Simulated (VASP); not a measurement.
# Sr4Zr3TiO12 (P1) in VASP: single point with HSE06

Aim: the single point of Sr4Zr3TiO12 with HSE06.

Everything below comes from runs of VASP 6.6.1. Logs are shortened: lines on timing, memory, paths and dates and some standing lists are left out, and cuts for length are marked.

## Step 1: The cell of the first run

The typed cell holds 40 atoms: a = 8.087 Å, b = 8.087 Å, c = 8.087 Å, α = 90.00°, β = 90.00°, γ = 90.00°.

## Step 2: Single point, HSE06

POSCAR reads:

```
Sr4Zr3TiO12
1.0
    8.0867830000      0.0000000000      0.0000000000
    0.0000000000      8.0867830000      0.0000000000
    0.0000000000      0.0000000000      8.0867830000
Sr Zr Ti O
8 6 2 24
Direct
    0.9865470000      0.9912390000      0.0196410000
    0.9877430000      0.9934680000      0.5082260000
    0.0123110000      0.5065800000      0.9999060000
    0.0064950000      0.5077800000      0.4804860000
    0.4914360000      0.9898650000      0.0157170000
    0.4826890000      0.9957080000      0.4990180000
    0.5117890000      0.5041870000      0.9925730000
    0.5092500000      0.5095210000      0.4816060000
    0.2512880000      0.2501500000      0.2491480000
    0.2492930000      0.2495580000      0.7496920000
    0.2508500000      0.7493580000      0.7492830000
    0.7511840000      0.2496490000      0.2502800000
    0.7495680000      0.2491870000      0.7496910000
    0.7510330000      0.7492850000      0.7487600000
    0.2365490000      0.7490300000      0.2475420000
    0.7358320000      0.7519640000      0.2505230000
    0.2982830000      0.2804560000      0.0002260000
    0.2048030000      0.2160500000      0.4983890000
    0.2724300000      0.7211850000      0.0087930000
    0.2368640000      0.7773230000      0.4913730000
    0.7012160000      0.2172220000      0.0012630000
    0.8016620000      0.2802180000      0.4991630000
    0.7348140000      0.7807090000      0.0097640000
    0.7733930000      0.7196430000      0.4913170000
    0.0017520000      0.2725750000      0.2010630000
    0.9999930000      0.2002050000      0.7945540000
    0.0099840000      0.7317190000      0.2323080000
    0.0012230000      0.8000960000      0.7709590000
    0.5016560000      0.2318020000      0.2996490000
    0.5000830000      0.2985200000      0.7050580000
    0.5097420000      0.7715010000      0.2697990000
    0.5014070000      0.6982320000      0.7327350000
    0.2398980000      0.9908140000      0.2180850000
    0.3066380000      0.9984280000      0.7700300000
    0.2682270000      0.5090290000      0.2802580000
    0.1932460000      0.5003950000      0.7282180000
    0.7783930000      0.9917600000      0.2752270000
    0.7089550000      0.9982150000      0.7084540000
    0.7305390000      0.5095990000      0.2247820000
    0.7903100000      0.5002990000      0.7912610000
```

INCAR.step1 reads:

```
SYSTEM = Sr4Zr3TiO12
PREC     = Accurate       ! precision mode
ENCUT    = 520            ! plane-wave cutoff, eV
EDIFF    = 1E-5           ! SCF threshold, eV
ISMEAR   = -1             ! smearing method
SIGMA    = 0.05           ! smearing width, eV
LREAL    = Auto         
LASPH    = .True.         ! aspherical terms in the spheres
NELM     = 60             ! most SCF steps
ALGO     = Normal         ! electronic algorithm
ISIF     = 2              ! what is computed and relaxed
LWAVE    = .True.         ! write WAVECAR
NBANDS   = 186            ! bands
GGA      = PE             ! functional
```

INCAR.step2 reads:

```
SYSTEM = Sr4Zr3TiO12
PREC     = Accurate       ! precision mode
ENCUT    = 520            ! plane-wave cutoff, eV
EDIFF    = 1E-6           ! SCF threshold, eV
ISMEAR   = -1             ! smearing method
SIGMA    = 0.05           ! smearing width, eV
LREAL    = Auto         
LASPH    = .True.         ! aspherical terms in the spheres
NELM     = 60             ! most SCF steps
ALGO     = Normal         ! electronic algorithm
ISIF     = 2              ! what is computed and relaxed
LWAVE    = .False.        ! write WAVECAR
LCHARG   = .True.         ! write CHGCAR
GGA      = PE             ! functional
LHFCALC  = .True.         ! exact exchange
HFSCREEN = 0.2079         ! screening, 1/A
PRECFOCK = Fast         
LELF     = .True.         ! ELF
LVHAR    = .True.       
NBANDS   = 186            ! bands
ISTART   = 1
```

KPOINTS reads:

```
regular mesh
0
Gamma
  1 1 1
  0 0 0
```

Potentials or basis: VASP PAW PBE potentials, release 64 (Sr_sv, Zr_sv, Ti_sv, O).

Launch:

```sh
$ cat potpaw_PBE.64/Sr_sv/POTCAR potpaw_PBE.64/Zr_sv/POTCAR potpaw_PBE.64/Ti_sv/POTCAR potpaw_PBE.64/O/POTCAR > POTCAR
$ cp INCAR.step1 INCAR
$ mpirun -np 1 vasp_gam > vasp.out
$ cp INCAR.step2 INCAR
$ mpirun -np 1 vasp_gam > vasp.out
```

OUTCAR:

```text
SYSTEM = Sr4Zr3TiO12
   PREC = Accurate
   ENCUT = 520
   EDIFF = 1E-6
   ISMEAR = -1
   LREAL = Auto
   LASPH = .True.
   NELM = 60
   ISIF = 2
   GGA = PE
   LHFCALC = .True.
   HFSCREEN = 0.2079
   PRECFOCK = Fast
   ISTART = 1

 ion  position               nearest neighbor table
   1  0.987  0.991  0.020-  26 2.49  28 2.54  33 2.60  23 2.66  37 2.67  25 2.71  27 2.72  21 2.95
                            19 3.18  34 3.28  15 3.36  16 3.37  38 3.37  12 3.39  17 3.44  14 3.50
   2  0.988  0.993  0.508-  18 2.52  37 2.53  28 2.64  20 2.67  22 2.77  38 2.78  24 2.82  26 2.86
                            27 3.08  33 3.11  34 3.34  25 3.36  14 3.37  13 3.43  11 3.50  12 3.51
   3  0.012  0.507  1.000-  40 2.46  25 2.50  27 2.62  36 2.64  19 2.73  39 2.92  17 2.95  26 2.98
                            28 3.01  35 3.07  23 3.16  15 3.34  11 3.42  21 3.44  10 3.48   9 3.48
   4  0.006  0.508  0.480-  22 2.48  36 2.51  24 2.55  35 2.66  27 2.70  18 2.86  20 2.87  25 2.95
                            39 3.04  40 3.06  15 3.29  28 3.33   9 3.43  12 3.48  16 3.49  11 3.53
   5  0.491  0.990  0.016-  34 2.49  21 2.50  23 2.60  33 2.61  31 2.71  19 2.80  17 2.82  29 3.02
                            38 3.05  37 3.13  32 3.29  16 3.35  15 3.40   9 3.43  11 3.49  12 3.52
   6  0.483  0.996  0.499-  38 2.49  29 2.50  31 2.60  34 2.61  20 2.66  18 2.87  30 2.97  37 3.00
                            33 3.00  32 3.06  24 3.24  11 3.40   9 3.44  10 3.45  22 3.46  15 3.48
   7  0.512  0.504  0.993-  17 2.50  39 2.58  19 2.62  32 2.62  40 2.78  21 2.78  30 2.86  23 2.88
                            35 3.05  31 3.11  29 3.32  36 3.35  14 3.40  16 3.41  13 3.44  11 3.50
   8  0.509  0.510  0.482-  30 2.49  35 2.54  32 2.54  29 2.69  31 2.72  24 2.73  39 2.74  22 3.01
                            20 3.09  36 3.24  16 3.27  40 3.38  18 3.42  12 3.43  15 3.49  14 3.50
   9  0.251  0.250  0.249-  25 2.06  17 2.06  18 2.07  29 2.07  35 2.11  33 2.11   4 3.43   5 3.43
[... 9 lines left out ...]
  14  0.751  0.749  0.749-  32 2.06  40 2.07  38 2.07  28 2.07  24 2.10  23 2.13   2 3.37   7 3.40
                             8 3.50   1 3.50   3 3.53   6 3.57   4 3.58   5 3.59
  15  0.237  0.749  0.248-  27 1.84  19 1.97  33 1.97  35 1.98  20 1.99  31 2.22   4 3.29   3 3.34
                             1 3.36   5 3.40   6 3.48   8 3.49   2 3.52   7 3.62
  16  0.736  0.752  0.251-  31 1.84  23 1.96  39 1.97  37 1.98  24 1.99  27 2.23   8 3.27   5 3.35
                             1 3.37   7 3.41   6 3.48   4 3.49   2 3.51   3 3.61
  17  0.298  0.280  0.000-   9 2.06  10 2.08   7 2.50   5 2.82   3 2.95   1 3.44
  18  0.205  0.216  0.498-   9 2.07  10 2.08   2 2.52   4 2.86   6 2.87   8 3.42
  19  0.272  0.721  0.009-  15 1.97  11 2.12   7 2.62   3 2.73   5 2.80   1 3.18
  20  0.237  0.777  0.491-  15 1.99  11 2.10   6 2.66   2 2.67   4 2.87   8 3.09
  21  0.701  0.217  0.001-  12 2.07  13 2.09   5 2.50   7 2.78   1 2.95   3 3.44
  22  0.802  0.280  0.499-  12 2.07  13 2.08   4 2.48   2 2.77   8 3.01   6 3.46
  23  0.735  0.781  0.010-  16 1.96  14 2.13   5 2.60   1 2.66   7 2.88   3 3.16
  24  0.773  0.720  0.491-  16 1.99  14 2.10   4 2.55   8 2.73   2 2.82   6 3.24
  25  0.002  0.273  0.201-   9 2.06  12 2.07   3 2.50   1 2.71   4 2.95   2 3.36
  26  1.000  0.200  0.795-  10 2.09  13 2.10   1 2.49   2 2.86   3 2.98
  27  0.010  0.732  0.232-  15 1.84  16 2.23   3 2.62   4 2.70   1 2.72   2 3.08
  28  0.001  0.800  0.771-  11 2.07  14 2.07   1 2.54   2 2.64   3 3.01   4 3.33
  29  0.502  0.232  0.300-  12 2.06   9 2.07   6 2.50   8 2.69   5 3.02   7 3.32
  30  0.500  0.299  0.705-  13 2.09  10 2.10   8 2.49   7 2.86   6 2.97   5 3.54
  31  0.510  0.772  0.270-  16 1.84  15 2.22   6 2.60   5 2.71   8 2.72   7 3.11
  32  0.501  0.698  0.733-  14 2.06  11 2.07   8 2.54   7 2.62   6 3.06   5 3.29
  33  0.240  0.991  0.218-  15 1.97   9 2.11   1 2.60   5 2.61   6 3.00   2 3.11
  34  0.307  0.998  0.770-  11 2.07  10 2.09   5 2.49   6 2.61   1 3.28   2 3.34
  35  0.268  0.509  0.280-  15 1.98   9 2.11   8 2.54   4 2.66   7 3.05   3 3.07
  36  0.193  0.500  0.728-  11 2.07  10 2.09   4 2.51   3 2.64   8 3.24   7 3.35
  37  0.778  0.992  0.275-  16 1.98  12 2.11   2 2.53   1 2.67   6 3.00   5 3.13
  38  0.709  0.998  0.708-  14 2.07  13 2.08   6 2.49   2 2.78   5 3.05   1 3.37
  39  0.731  0.510  0.225-  16 1.97  12 2.12   7 2.58   8 2.74   3 2.92   4 3.04
  40  0.790  0.500  0.791-  14 2.07  13 2.08   3 2.46   7 2.78   4 3.06   8 3.38

  LATTYP: Found a simple cubic cell.
 ALAT       =     8.0867830000

  Lattice vectors:

 A1 = (   8.0867830000,   0.0000000000,   0.0000000000)
 A2 = (   0.0000000000,   8.0867830000,   0.0000000000)
 A3 = (   0.0000000000,   0.0000000000,   8.0867830000)

Analysis of symmetry for initial positions (statically):
=====================================================================
 Subroutine PRICEL returns:
 Original cell was already a primitive cell.

 Routine SETGRP: Setting up the symmetry group for a
 simple cubic supercell.

[... 154 lines left out ...]
   total plane-waves  NPLWV = 216000
   dimension x,y,z NGX =    60 NGY =   60 NGZ =   60
   dimension x,y,z NGXF=   120 NGYF=  120 NGZF=  120
   ions per type =               8   6   2  24
   NGX,Y,Z   is equivalent  to a cutoff of  12.33, 12.33, 12.33 a.u.
   NGXF,Y,Z  is equivalent  to a cutoff of  24.67, 24.67, 24.67 a.u.
 SYSTEM =  Sr4Zr3TiO12
   PREC   = accura    normal or accurate (medium, high low for compatibility)
   ISTART =      1    job   : 0-new  1-cont  2-samecut
   ICHARG =      0    charge: 1-file 2-atom 10-const
   ISPIN  =      1    spin polarized calculation?
   LNONCOLLINEAR =      F non collinear calculations
   LSORBIT =      F    spin-orbit coupling
   LASPH  =      T    aspherical Exc in radial PAW
   ENCUT  =  520.0 eV  38.22 Ry    6.18 a.u.  15.04 15.04 15.04*2*pi/ulx,y,z
   NELM   =     60;   NELMIN=  2; NELMDL=  0     # of ELM steps
   EDIFF  = 0.1E-05   stopping-criterion for ELM
   LREAL  =      T    real-space projection
   EDIFFG = 0.1E-04   stopping-criterion for IOM
   NSW    =      0    number of steps for IOM
   IBRION =     -1    ionic relax: 0-MD 1-quasi-New 2-CG
   NFREE  =      0    steps in history (QN), initial steepest desc. (CG)
   ISIF   =      2    stress and relaxation
   ISYM   =      3    0-nonsym 1-usesym 2-fastsym
   POTIM  = 0.5000    time-step for ionic-motion
   TEBEG  =    0.0;   TEEND  =   0.0 temperature during run
   PSTRESS=    0.0 pullay stress
   NELECT =     320.0000    total number of electrons
   NUPDOWN=      -1.0000    fix difference up-down
   EMIN   =  10.00;   EMAX   =-10.00  energy-range for DOS
   EFERMI =   0.00;   METHOD = LEGACY
   ISMEAR =    -1;   SIGMA  =   0.05  broadening in eV -4-tet -1-fermi 0-gaus
   EFERMI_NEDOS =   21; number of points for ismear=-14 and -15
   IALGO  =     38    algorithm
   IMIX   =      1    mixing-type and parameters
     AMIX     =   0.40;   BMIX     =  1.00
     AMIX_MAG =   1.60;   BMIX_MAG =  1.00
  volume/ion in A,a.u.               =      13.22        89.22
  Fermi-wavevector in a.u.,A,eV,Ry     =   1.384679  2.616663 26.086930  1.917335
  Thomas-Fermi vector in A             =   2.509160
   LORBIT       =      0    0 simple, 1 ext, 2 COOP (PROOUT), +10 PAW based schemes
   GGA     = PE    functional components
   LHFCALC =     T    Hartree Fock is set to
   PRECFOCK=fast      Normal, Fast or Accurate (Low or Medium for compatibility)
   ENCUT4O =  -1.0   cutoff for four orbital integrals eV
   NKREDX  =     1    reduce k-point grid by
   NKREDY  =     1    reduce k-point grid by
   NKREDZ  =     1    reduce k-point grid by
   AEXX    =    0.2500 exact exchange contribution
   HFSCREEN=    0.2079 screening length (either q_TF or 0.3 A-1)
   HFSCREENC=   0.2079 screening length for correlation (either q_TF or 0.3 A-1)
   ENCUTFOCK=  -1.0 apply spherical cutoff to Coloumb kernel
   IVDW    =     0    specifies the selected vdW correction
   LEPSILON=     F    determine dielectric tensor
   LRPA    =     F    only Hartree local field effects (RPA)
 non-spin polarized calculation
  energy-cutoff  :      520.00
  volume of cell :      528.84
 maximum number of plane-waves:      7122
  NGX = 32; NGY = 32; NGZ = 32

 number of electron     319.9999921 magnetization

 Free energy of the ion-electron system (eV)
  ---------------------------------------------------
  ext. energy  EPLUGINS =         0.00000000
  ---------------------------------------------------
  free energy    TOTEN  =      -392.19679564 eV

  energy without entropy =     -392.19679564  energy(sigma->0) =     -392.19679564

 E-fermi :   3.9441     XC(G=0):  -8.9695

 val. band max:        2.7024102993   @ k =   0.0000   0.0000   0.0000
 cond. band min:       7.0624248088   @ k =   0.0000   0.0000   0.0000
 fundamental gap:      4.3600145095
 Fermi energy:         3.9441134292

 k-point     1 :       0.0000    0.0000    0.0000
  band No.  band energies     occupation
      1     -57.9620      2.00000
      2     -57.9591      2.00000
      3     -47.2334      2.00000
      4     -47.2331      2.00000
      5     -47.2254      2.00000
      6     -47.2251      2.00000
[... 164 lines left out ...]
    171       9.0640      0.00000
    172       9.2119      0.00000
 [bands above 172 left out]

------------------------ aborting loop because EDIFF is reached ----------------------------------------

  FORCE on cell =-STRESS in cart. coord.  units (eV):
  Direction    XX          YY          ZZ          XY          YZ          ZX
  --------------------------------------------------------------------------------------
  -------------------------------------------------------------------------------------
  Total       10.1522667      6.4510793      7.3902841      0.3092892     -0.2042831     -0.4241307
  in kB       30.7571600     19.5440962     22.3894977      0.9370180     -0.6188932     -1.2849403
  external PRESSURE =      24.2302513 kB  Pullay stress =       0.0000000 kB

 VOLUME and BASIS-vectors are now :
 -----------------------------------------------------------------------------
  energy-cutoff  :      520.00
  volume of cell :      528.84
      direct lattice vectors                 reciprocal lattice vectors
     8.086783000  0.000000000  0.000000000     0.123658567  0.000000000  0.000000000
     0.000000000  8.086783000  0.000000000     0.000000000  0.123658567  0.000000000
     0.000000000  0.000000000  8.086783000     0.000000000  0.000000000  0.123658567

 POSITION                                       TOTAL-FORCE (eV/Angst)
 -----------------------------------------------------------------------------------
      7.97799      8.01593      0.15883        -0.015609     -0.022352      0.007380
      7.98766      8.03396      4.10991        -0.012241      0.009585     -0.027560
      0.09956      4.09660      8.08602        -0.004345      0.028837     -0.004637
      0.05252      4.10631      3.88559        -0.006899     -0.003648      0.003279
      3.97414      8.00482      0.12710        -0.009153      0.015137      0.009150
      3.90340      8.05207      4.03545        -0.008792     -0.036655      0.018192
[... 32 lines left out ...]
      5.90771      4.12102      1.81776         0.303573      0.102356     -0.071811
      6.39107      4.04581      6.39876         0.027313     -0.000256      0.055059
 -----------------------------------------------------------------------------------
    total drift:                                0.021225      0.034061      0.000558

  FREE ENERGIE OF THE ION-ELECTRON SYSTEM (eV)
  ---------------------------------------------------
  free  energy   TOTEN  =      -392.1967956444 eV

  energy  without entropy=     -392.1967956443  energy(sigma->0) =     -392.19679564
```

Wall time 13 min (1 thread of Intel Xeon Platinum 8375C at 2.90GHz (Ice Lake), shared host); peak memory 0.71 GiB.

Results:

```yaml
Free_energy: -392.1968 eV
Pressure: 2.4 GPa
Largest_force: 1.417 eV/Å
Band_gap_on_the_k_mesh: 4.36 eV
```

Forces on the atoms (eV/Å):
```
Sr  -0.016 -0.022  0.007
Sr  -0.012  0.010 -0.028
Sr  -0.004  0.029 -0.005
Sr  -0.007 -0.004  0.003
Sr  -0.009  0.015  0.009
Sr  -0.009 -0.037  0.018
Sr  -0.010  0.000  0.017
Sr  -0.018  0.012 -0.016
Zr  -0.402  0.051 -0.065
Zr  -0.057  0.040  0.016
Zr  -0.382  0.023 -0.033
Zr  -0.428 -0.076  0.015
Zr  -0.029  0.028 -0.045
Zr  -0.348  0.008 -0.153
Ti  -1.394 -0.068 -0.170
Ti  -1.410  0.132  0.054
O    0.052 -0.001  0.027
O    0.008 -0.075 -0.030
O    0.376 -0.060  0.120
O    0.296  0.050 -0.066
O    0.000 -0.066  0.023
O    0.039  0.036  0.003
O    0.282  0.028  0.106
O    0.356 -0.084 -0.032
O    0.085  0.087 -0.053
O    0.031 -0.047  0.053
O    0.741 -0.069 -0.006
O    0.095  0.060  0.067
O    0.107  0.001  0.073
O    0.007  0.051 -0.050
O    0.740  0.049  0.010
O    0.067 -0.067  0.057
O    0.288 -0.080 -0.010
O    0.046 -0.029  0.031
O    0.348  0.059  0.095
O   -0.062  0.030 -0.053
O    0.363 -0.096  0.036
O   -0.057 -0.018 -0.010
O    0.304  0.102 -0.072
O    0.027  0.000  0.055
```

Caveat: the k points lie up to 0.78 Å⁻¹ apart; the PAW data sets were made with another functional, which shifts forces and pressure a little.
